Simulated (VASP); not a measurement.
Data:

```
GdN
1.0
    0.00000     2.47843     2.52998
    2.52890     0.00000     2.52998
    2.52890     2.47843     0.00000
Gd N
1 1
Direct
  0.00000   0.00000   0.00000
  0.48854   0.51146   0.51146
```

Computed with PBE GGA, VASP's PBE PAW potentials (set 64) (plane waves; VASP). Settings: 520 eV cut-off, 8×8×8 Γ-centred mesh, Gaussian smearing of 0.050 eV, potentials Gd_3 N.

The 4f electrons are frozen in the core of the lanthanide potential, so 4f levels, which can set the real gap, and their magnetism are missing.

Question: Give the stress tensor in GPa (positive for a compressed cell).

Answer: 
```
-4.67   0.00   0.00
 0.00  -1.00   0.00
 0.00   0.00  -5.33
```
The pressure is its mean diagonal, -3.67 GPa.

The compound is GdN in the rock salt structure. The cell was not relaxed at this level, atoms are displaced from their ideal sites.
